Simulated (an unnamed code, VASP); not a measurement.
# SiTe2: VASP beside the unnamed code

Wanted: the spread between two codes on one cell, functional and k mesh. The cell is taken from a series of runs on this material, whose earlier steps may have relaxed, scaled, displaced or heated it; both programs get it as it stands.

Main program and level: unnamed code; plane waves, with VASP 6.6.1 beside it; PBE.

### 1. The structure

The cell holds 3 atoms: 1 Si and 2 Te. Its edges and angles: a = 3.578 Å, b = 3.551 Å, c = 31.000 Å, α = 90.0°, β = 90.0°, γ = 120.2°. Vacuum lies along c.

Coordinates:

```
Si Te
1.0
     3.57804    0.00000    0.00000
    -1.78902    3.06769    0.00000
     0.00000    0.00000   31.00000
Si Te
1 2
Direct
  0.33150 0.66301 0.32258
  0.66758 0.33516 0.38424
  0.66758 0.33516 0.26092
```

### 2. VASP: zone-centre phonons, PBE

Second derivatives magnify differences that forces hide, and they need a tight electronic threshold.

Lines of VASP's logs that name or quote its potential files are left out.

Input file INCAR:

```
SYSTEM = SiTe2
PREC = Accurate
ENCUT = 500
EDIFF = 1E-08
NELM = 120
ISMEAR = 1
SIGMA = 0.2
LREAL = .FALSE.
ALGO = Normal
GGA = PE
NBANDS = 14
LORBIT = 11
LWAVE = .FALSE.
LCHARG = .FALSE.
ISIF = 2
IBRION = 8
LASPH = .TRUE.
GGA_COMPAT = .FALSE.
NELMDL = -8
KPAR = 2
```

Input file POSCAR:

```
SiTe2
1.0
    3.5780412400      0.0000000000      0.0000000000
   -1.7890206200      3.0676878635      0.0000000000
    0.0000000000      0.0000000000     31.0000000000
Si Te
1 2
Direct
    0.3315030117      0.6630060234      0.3225806452
    0.6675818275      0.3351636550      0.3842439927
    0.6675818275      0.3351636550      0.2609172977
```

Input file KPOINTS:

```
Automatic mesh
0
Gamma
15 15 1
0 0 0
```

Potentials, in the order of the species: Si and Te (PBE family, release 64).

Launch:

```sh
> mpirun -np 2 vasp_std
```

Numbers of over 12 decimals in the logs are rounded to 6 here.

The program printed:

```text
[banner, memory and clock lines left out]
running    2 mpi-ranks, on    1 nodes
 distrk:  each k-point on    1 cores,    2 groups
 distr:  one band on    1 cores,    1 groups

 POSCAR found type information on POSCAR SiTe
 POSCAR found :  2 types and       3 ions
 LDA part: xc-table for (Slater+PW92), standard interpolation
 POSCAR, INCAR and KPOINTS ok, starting setup
 FFT: planning ... GRIDC
 FFT: planning ... GRID_SOFT
 FFT: planning ... GRID
 WAVECAR not read
 entering main loop
       N       E                     dE             d eps       ncg     rms          rms(c)
DAV:   1     0.102609141183E+03    0.10261E+03   -0.43330E+03  1792   0.741E+02
DAV:   2    -0.128766524425E+01   -0.10390E+03   -0.95423E+02  3032   0.123E+02
DAV:   3    -0.106597696204E+02   -0.93721E+01   -0.92071E+01  2452   0.462E+01
DAV:   4    -0.109104108478E+02   -0.25064E+00   -0.25014E+00  2344   0.947E+00
DAV:   5    -0.109201758937E+02   -0.97650E-02   -0.97641E-02  2912   0.195E+00
DAV:   6    -0.109202774551E+02   -0.10156E-03   -0.10156E-03  2528   0.175E-01
DAV:   7    -0.109202817650E+02   -0.43099E-05   -0.43097E-05  2914   0.319E-02
DAV:   8    -0.109202818573E+02   -0.92292E-07   -0.92220E-07  2548   0.352E-03    0.874E+00
DAV:   9    -0.108328819292E+02    0.87400E-01   -0.11606E-01  2248   0.250E+00    0.483E+00
DAV:  10    -0.108219865889E+02    0.10895E-01   -0.44474E-02  2466   0.119E+00    0.742E-01
DAV:  11    -0.108215644362E+02    0.42215E-03   -0.29485E-03  2502   0.341E-01    0.279E-01
DAV:  12    -0.108210516034E+02    0.51283E-03   -0.63663E-04  2378   0.144E-01    0.102E-01
DAV:  13    -0.108210149687E+02    0.36635E-04   -0.51209E-05  2534   0.488E-02    0.197E-02
DAV:  14    -0.108210016030E+02    0.13366E-04   -0.71538E-05  2368   0.369E-02    0.271E-02
[...]
DAV:  21    -0.108213280564E+02   -0.67890E-05   -0.20645E-07  2218   0.122E-03    0.274E-04
DAV:  22    -0.108213292567E+02   -0.12003E-05   -0.78624E-09  2256   0.318E-04    0.223E-04
DAV:  23    -0.108213318079E+02   -0.25512E-05   -0.57737E-08  2116   0.596E-04    0.263E-04
DAV:  24    -0.108213323005E+02   -0.49265E-06   -0.24257E-09  1720   0.158E-04    0.188E-04
DAV:  25    -0.108213326907E+02   -0.39014E-06   -0.35610E-09  1620   0.175E-04    0.819E-05
DAV:  26    -0.108213327407E+02   -0.50071E-07    0.38181E-10  1754   0.533E-05    0.634E-05
DAV:  27    -0.108213327691E+02   -0.28354E-07    0.45052E-10  1406   0.365E-05    0.350E-05
DAV:  28    -0.108213327752E+02   -0.61531E-08    0.55877E-10  1568   0.162E-05
   1 F= -.10821333E+02 E0= -.10820436E+02  d E =-.269002E-02
 Linear response reoptimize wavefunctions to high precision
DAV:   1    -0.108213327768E+02   -0.15755E-08    0.58186E-10  1526   0.860E-06
DAV:   2    -0.108213327768E+02   -0.13642E-11    0.58688E-10  1640   0.355E-06
 Linear response DOF=           6
 Linear response progress:
  Degree of freedom:   1/  6
       N       E                     dE             d eps       ncg     rms          rms(c)
RMM:   1    -0.160971823238E-01   -0.16097E-01    0.49478E-03  7286   0.723E-01
RMM:   2    -0.145863431128E-01    0.15108E-02   -0.97669E-04  5034   0.173E-01    0.647E-02
RMM:   3    -0.145857232023E-01    0.61991E-06   -0.44123E-05  5016   0.410E-02    0.368E-02
RMM:   4    -0.146084612895E-01   -0.22738E-04   -0.16668E-05  5159   0.248E-02    0.451E-03
RMM:   5    -0.146009442965E-01    0.75170E-05   -0.93017E-07  5404   0.647E-03    0.172E-03
RMM:   6    -0.145957588232E-01    0.51855E-05   -0.77234E-08  5487   0.158E-03    0.591E-04
RMM:   7    -0.145960440805E-01   -0.28526E-06   -0.82591E-09  5471   0.577E-04    0.132E-04
RMM:   8    -0.145966842372E-01   -0.64016E-06   -0.14549E-09  5583   0.188E-04    0.334E-05
RMM:   9    -0.145965778419E-01    0.10640E-06    0.10866E-10  5618   0.643E-05    0.131E-05
RMM:  10    -0.145965407312E-01    0.37111E-07    0.88150E-10  5803   0.180E-05    0.273E-06
RMM:  11    -0.145965460986E-01   -0.53675E-08    0.49493E-10  5506   0.856E-06    0.543E-07
 first order change of Fermi-energy   0.25601E-04
 force on displaced ion       1 direction 1 :  -2.071   0.003   0.000
 Linear response progress:
  Degree of freedom:   2/  6
       N       E                     dE             d eps       ncg     rms          rms(c)
RMM:   1    -0.160241816573E-01   -0.16024E-01    0.31053E-03  4119   0.716E-01
RMM:   2    -0.144429058112E-01    0.15813E-02   -0.97421E-04  2850   0.173E-01    0.626E-02
RMM:   3    -0.144389490259E-01    0.39568E-05   -0.43601E-05  2836   0.407E-02    0.357E-02
RMM:   4    -0.144561936194E-01   -0.17245E-04   -0.16323E-05  2939   0.245E-02    0.435E-03
RMM:   5    -0.144480703587E-01    0.81233E-05   -0.93015E-07  3060   0.633E-03    0.167E-03
RMM:   6    -0.144429291241E-01    0.51412E-05   -0.74588E-08  3105   0.157E-03    0.586E-04
RMM:   7    -0.144430954403E-01   -0.16632E-06   -0.83095E-09  3107   0.555E-04    0.134E-04
RMM:   8    -0.144437557438E-01   -0.66030E-06   -0.24041E-09  3170   0.192E-04    0.383E-05
RMM:   9    -0.144436963957E-01    0.59348E-07    0.10819E-09  3191   0.607E-05    0.127E-05
RMM:  10    -0.144436214803E-01    0.74915E-07    0.70601E-10  3178   0.219E-05    0.364E-06
RMM:  11    -0.144436339964E-01   -0.12516E-07   -0.12549E-09  3237   0.966E-06    0.184E-06
RMM:  12    -0.144436300365E-01    0.39600E-08    0.78345E-11  3181   0.779E-06    0.132E-06
 first order change of Fermi-energy  -0.24579E-01
 force on displaced ion       1 direction 2 :  -0.000  -2.037   0.000
 Linear response progress:
  Degree of freedom:   3/  6
       N       E                     dE             d eps       ncg     rms          rms(c)
RMM:   1    -0.351101277496E-01   -0.35110E-01    0.50118E-02  4548   0.944E-01
RMM:   2    -0.325132728037E-01    0.25969E-02   -0.22639E-03  2904   0.284E-01    0.163E-01
RMM:   3    -0.325559140830E-01   -0.42641E-04   -0.16840E-04  2911   0.753E-02    0.777E-02
RMM:   4    -0.326101859289E-01   -0.54272E-04   -0.31067E-05  3151   0.294E-02    0.247E-02
RMM:   5    -0.325966513263E-01    0.13535E-04   -0.15035E-05  3067   0.139E-02    0.104E-02
RMM:   6    -0.326043255907E-01   -0.76743E-05   -0.12285E-06  3111   0.726E-03    0.444E-03
RMM:   7    -0.326016561734E-01    0.26694E-05   -0.17141E-07  3186   0.203E-03    0.578E-04
RMM:   8    -0.326035570956E-01   -0.19009E-05   -0.57704E-08  3235   0.967E-04    0.250E-04
RMM:   9    -0.326038707982E-01   -0.31370E-06   -0.13288E-08  3295   0.424E-04    0.154E-04
RMM:  10    -0.326033829450E-01    0.48785E-06   -0.33353E-08  3148   0.447E-04    0.741E-05
RMM:  11    -0.326034467161E-01   -0.63771E-07   -0.75410E-09  3385   0.307E-04    0.490E-05
RMM:  12    -0.326034317978E-01    0.14918E-07    0.28069E-08  3341   0.256E-04    0.284E-05
RMM:  13    -0.326033715726E-01    0.60225E-07    0.13368E-08  3502   0.130E-04    0.203E-05
RMM:  14    -0.326033753711E-01   -0.37985E-08   -0.19816E-09  3491   0.138E-04    0.101E-05
 first order change of Fermi-energy  -0.38780E-04
 force on displaced ion       1 direction 3 :   0.000   0.001  -2.500
 Linear response progress:
  Degree of freedom:   4/  6
       N       E                     dE             d eps       ncg     rms          rms(c)
RMM:   1    -0.376379131680E-01   -0.37638E-01    0.26210E-02  7451   0.967E-01
RMM:   2    -0.371483785717E-01    0.48953E-03   -0.16014E-03  5144   0.253E-01    0.442E-02
RMM:   3    -0.371601274979E-01   -0.11749E-04   -0.90009E-05  5103   0.572E-02    0.337E-02
RMM:   4    -0.371545268377E-01    0.56007E-05   -0.81542E-06  5398   0.182E-02    0.197E-02
RMM:   5    -0.371537729525E-01    0.75389E-06   -0.30420E-06  5246   0.111E-02    0.211E-03
RMM:   6    -0.371500557395E-01    0.37172E-05   -0.10761E-07  5638   0.278E-03    0.902E-04
RMM:   7    -0.371480481627E-01    0.20076E-05   -0.68607E-08  5524   0.738E-04    0.466E-04
RMM:   8    -0.371473331158E-01    0.71505E-06    0.24673E-08  5533   0.308E-04    0.196E-04
RMM:   9    -0.371474845952E-01   -0.15148E-06    0.66409E-09  5715   0.118E-04    0.537E-05
RMM:  10    -0.371476100073E-01   -0.12541E-06    0.14642E-08  5908   0.413E-05    0.148E-05
RMM:  11    -0.371476295838E-01   -0.19576E-07    0.24171E-08  5753   0.162E-05    0.259E-06
RMM:  12    -0.371476340656E-01   -0.44818E-08    0.83904E-10  5857   0.483E-06    0.107E-06
 first order change of Fermi-energy  -0.75289E-04
 force on displaced ion       2 direction 1 :  -1.283  -0.005  -0.000
 Linear response progress:
  Degree of freedom:   5/  6
       N       E                     dE             d eps       ncg     rms          rms(c)
RMM:   1    -0.372910012634E-01   -0.37291E-01    0.25097E-02  4245   0.959E-01
RMM:   2    -0.367817093042E-01    0.50929E-03   -0.15547E-03  2922   0.248E-01    0.432E-02
RMM:   3    -0.367844664811E-01   -0.27572E-05   -0.83492E-05  2878   0.562E-02    0.329E-02
RMM:   4    -0.367742797338E-01    0.10187E-04   -0.65852E-06  3093   0.178E-02    0.196E-02
RMM:   5    -0.367668984644E-01    0.73813E-05   -0.19665E-06  2973   0.112E-02    0.199E-03
RMM:   6    -0.367627729143E-01    0.41256E-05   -0.47253E-09  3205   0.278E-03    0.896E-04
RMM:   7    -0.367603913209E-01    0.23816E-05    0.12623E-07  3132   0.746E-04    0.441E-04
RMM:   8    -0.367597309677E-01    0.66035E-06   -0.66086E-08  3138   0.298E-04    0.200E-04
RMM:   9    -0.367598346766E-01   -0.10371E-06    0.36713E-09  3245   0.113E-04    0.620E-05
RMM:  10    -0.367599818707E-01   -0.14719E-06    0.13189E-08  3305   0.434E-05    0.142E-05
RMM:  11    -0.367600033378E-01   -0.21467E-07    0.32085E-09  3252   0.159E-05    0.335E-06
RMM:  12    -0.367600050352E-01   -0.16974E-08    0.28642E-09  3251   0.583E-06    0.140E-06
 first order change of Fermi-energy   0.11931E-01
 force on displaced ion       2 direction 2 :  -0.000  -1.316   0.045
 Linear response progress:
  Degree of freedom:   6/  6
       N       E                     dE             d eps       ncg     rms          rms(c)
RMM:   1    -0.848482297852E-01   -0.84848E-01    0.57298E-02  4180   0.108E+00
RMM:   2    -0.838389494725E-01    0.10093E-02   -0.27050E-03  2905   0.310E-01    0.882E-02
RMM:   3    -0.838294559108E-01    0.94936E-05   -0.21449E-04  2990   0.834E-02    0.638E-02
RMM:   4    -0.838164353794E-01    0.13021E-04   -0.48300E-05  3112   0.339E-02    0.299E-02
RMM:   5    -0.838033521566E-01    0.13083E-04   -0.17141E-05  3152   0.184E-02    0.120E-02
RMM:   6    -0.837994881198E-01    0.38640E-05   -0.30004E-06  3067   0.702E-03    0.864E-03
RMM:   7    -0.838020974468E-01   -0.26093E-05   -0.41310E-07  3149   0.335E-03    0.111E-03
RMM:   8    -0.838023936882E-01   -0.29624E-06   -0.31116E-08  3169   0.936E-04    0.587E-04
RMM:   9    -0.838036762443E-01   -0.12826E-05   -0.37422E-08  3307   0.654E-04    0.331E-04
RMM:  10    -0.838041734336E-01   -0.49719E-06   -0.79983E-09  3348   0.238E-04    0.180E-04
RMM:  11    -0.838060935174E-01   -0.19201E-05   -0.61604E-08  3246   0.605E-04    0.163E-04
RMM:  12    -0.838061565443E-01   -0.63027E-07   -0.16489E-08  3394   0.120E-04    0.118E-04
RMM:  13    -0.838065701523E-01   -0.41361E-06   -0.43754E-08  3355   0.203E-04    0.437E-05
RMM:  14    -0.838067345031E-01   -0.16435E-06   -0.71088E-08  3552   0.135E-04    0.315E-05
RMM:  15    -0.838067121664E-01    0.22337E-07   -0.92899E-08  3499   0.121E-04    0.227E-05
RMM:  16    -0.838067384501E-01   -0.26284E-07   -0.94050E-08  3511   0.311E-05    0.122E-05
RMM:  17    -0.838067729754E-01   -0.34525E-07   -0.85911E-09  3476   0.362E-05    0.552E-06
RMM:  18    -0.838067832640E-01   -0.10289E-07   -0.12757E-08  3243   0.118E-05    0.261E-06
RMM:  19    -0.838067895463E-01   -0.62823E-08   -0.21483E-09  3272   0.133E-05    0.363E-06
 first order change of Fermi-energy   0.65860E+00
 force on displaced ion       2 direction 3 :   0.000   0.040  -3.412
 Linear response finished
```

From OUTCAR (step 2):

```text
ion  position               nearest neighbor table
   1  0.332  0.663  0.323-   2 2.80   3 2.80   2 2.80   3 2.80   2 2.81   3 2.81
   2  0.668  0.335  0.384-   1 2.80   1 2.80   1 2.81
   3  0.668  0.335  0.261-   1 2.80   1 2.80   1 2.81

  LATTYP: Found a base centered orthorhombic cell.
 ALAT       =     3.5780412400
 B/A-ratio  =     1.7147302995
 C/A-ratio  =     8.6639582723

 Subroutine GETGRP returns: Found  4 space group operations
 (whereof  2 operations were pure point group operations)

The static configuration has the point symmetry C_1h.
 The point group associated with its full space group is C_2v.

 Found     64 irreducible k-points:

   k-points           NKPTS =     64   k-points in BZ     NKDIM =     64   number of bands    NBANDS=     14

   dimension x,y,z NGX =    28 NGY =   28 NGZ =  240
   dimension x,y,z NGXF=    56 NGYF=   56 NGZF=  480

   ENCUT  =  500.0 eV  36.75 Ry    6.06 a.u.   6.52  6.47 56.52*2*pi/ulx,y,z

   NELECT =      16.0000    total number of electrons

 k-points in reciprocal lattice and weights: Automatic mesh
   0.00000000  0.00000000  0.00000000       0.004
   0.06666667  0.00000000  0.00000000       0.018
   0.13333333 -0.00000000  0.00000000       0.018
   0.20000000 -0.00000000  0.00000000       0.018
   0.26666667 -0.00000000  0.00000000       0.018
   0.33333333  0.00000000  0.00000000       0.018
   0.40000000 -0.00000000  0.00000000       0.018
   0.46666667 -0.00000000  0.00000000       0.018
   0.00000000  0.06666667  0.00000000       0.009
[...]
0.00000000  0.46666667  0.00000000       0.009
   0.06666667  0.46666667  0.00000000       0.009

 average (electrostatic) potential at core
       1 -91.9807       2 -96.6040       3 -96.6040

  Total        0.2861017      0.1732910      0.0176535      0.0000000      0.0000000      0.0000000
  in kB        1.3471402      0.8159593      0.0831232      0.0000000      0.0000000      0.0000000
  external PRESSURE =       0.7487409 kB  Pullay stress =       0.0000000 kB

  energy-cutoff  :      500.00
  volume of cell :      340.27
      direct lattice vectors                 reciprocal lattice vectors
     3.578041240  0.000000000  0.000000000     0.279482525  0.162989203  0.000000000
    -1.789020620  3.067687863  0.000000000     0.000000000  0.325978406  0.000000000
     0.000000000  0.000000000 31.000000000     0.000000000  0.000000000  0.032258065

 POSITION                                       TOTAL-FORCE (eV/Angst)
 -----------------------------------------------------------------------------------
      0.00000      2.03390     10.00000         0.000000      0.000202      0.000000
      1.78902      1.02818     11.91156         0.000000     -0.000101      0.005993
      1.78902      1.02818      8.08844         0.000000     -0.000101     -0.005993
 -----------------------------------------------------------------------------------
    total drift:                                0.000000      0.000050      0.000004

 Eigenvectors and eigenvalues of the dynamical matrix
 ----------------------------------------------------

   1 f  =    4.914794 THz    30.880560 2PiTHz  163.939875 cm-1    20.325945 meV
             X         Y         Z           dx          dy          dz
      0.000000  2.033896 10.000000    -0.000000   -0.000000    0.949043
      1.789021  1.028177 11.911564     0.000000    0.005718   -0.222768
      1.789021  1.028177  8.088436     0.000000   -0.005718   -0.222768

   2 f  =    4.473189 THz    28.105874 2PiTHz  149.209518 cm-1    18.499614 meV
             X         Y         Z           dx          dy          dz
      0.000000  2.033896 10.000000    -0.949157    0.000000   -0.000000
      1.789021  1.028177 11.911564     0.222600   -0.000000   -0.000000
      1.789021  1.028177  8.088436     0.222600   -0.000000    0.000000

   3 f  =    4.437042 THz    27.878758 2PiTHz  148.003793 cm-1    18.350123 meV
             X         Y         Z           dx          dy          dz
      0.000000  2.033896 10.000000    -0.000000   -0.948543   -0.000000
      1.789021  1.028177 11.911564     0.000000    0.222315   -0.026635
      1.789021  1.028177  8.088436     0.000000    0.222315    0.026635

   4 f  =    3.265021 THz    20.514734 2PiTHz  108.909386 cm-1    13.503037 meV
             X         Y         Z           dx          dy          dz
      0.000000  2.033896 10.000000     0.000000    0.035850    0.000000
      1.789021  1.028177 11.911564    -0.000000   -0.008176   -0.706605
      1.789021  1.028177  8.088436     0.000000   -0.008176    0.706605

   5 f  =    1.758535 THz    11.049204 2PiTHz   58.658428 cm-1     7.272715 meV
             X         Y         Z           dx          dy          dz
      0.000000  2.033896 10.000000    -0.000000   -0.000000    0.007567
      1.789021  1.028177 11.911564     0.000000   -0.707084   -0.002031
      1.789021  1.028177  8.088436    -0.000000    0.707084   -0.002031

   6 f  =    1.712222 THz    10.758206 2PiTHz   57.113564 cm-1     7.081176 meV
             X         Y         Z           dx          dy          dz
      0.000000  2.033896 10.000000    -0.000000    0.000000   -0.000000
      1.789021  1.028177 11.911564    -0.707107   -0.000000   -0.000000
      1.789021  1.028177  8.088436     0.707107    0.000000   -0.000000

   7 f/i=    0.000294 THz     0.001847 2PiTHz    0.009805 cm-1     0.001216 meV
             X         Y         Z           dx          dy          dz
      0.000000  2.033896 10.000000     0.314803    0.000000   -0.000000
      1.789021  1.028177 11.911564     0.671155    0.000000   -0.000000
      1.789021  1.028177  8.088436     0.671155    0.000000   -0.000000

   8 f/i=    0.001139 THz     0.007156 2PiTHz    0.037990 cm-1     0.004710 meV
             X         Y         Z           dx          dy          dz
      0.000000  2.033896 10.000000     0.000000   -0.000000    0.315055
      1.789021  1.028177 11.911564     0.000000   -0.000242    0.671096
      1.789021  1.028177  8.088436     0.000000    0.000242    0.671096

   9 f/i=    0.001523 THz     0.009568 2PiTHz    0.050796 cm-1     0.006298 meV
             X         Y         Z           dx          dy          dz
      0.000000  2.033896 10.000000     0.000000   -0.314613   -0.000000
      1.789021  1.028177 11.911564     0.000000   -0.671200   -0.000215
      1.789021  1.028177  8.088436     0.000000   -0.671200    0.000215

 ELASTIC MODULI CONTR FROM IONIC RELAXATION (kBar)
 Direction    XX          YY          ZZ          XY          YZ          ZX
 --------------------------------------------------------------------------------
 XX         -46.2517    -13.6424    -76.3352      0.0000     -0.0000      0.0000
 YY         -13.6424    -58.9790    -82.4281      0.0000      0.0000      0.0000
 ZZ         -76.3352    -82.4281   -191.3026      0.0000     -0.0000      0.0000
 XY           0.0000      0.0000      0.0000    -28.1477     -0.0000      0.0000
 YZ          -0.0000      0.0000     -0.0000     -0.0000     -4.9228     -0.0000
 ZX           0.0000      0.0000      0.0000      0.0000     -0.0000    -81.5879
 --------------------------------------------------------------------------------
```

[end of part 1 of 2]

[Lines on the potential files, build, host, timing and source positions are cut from VASP's logs without a mark.]

[Logs are printed without paths, hosts, clocks, repeated set-up lines and the standing remarks that a program may print on its own settings, such as how far it seeks lower states.]

[Hosts, paths, dates, database ids (printed as entryN), source tags and the programs' standing remarks are cut or masked in the printed files.]

[VASP runs that did not converge can be left out without a line of their own.]
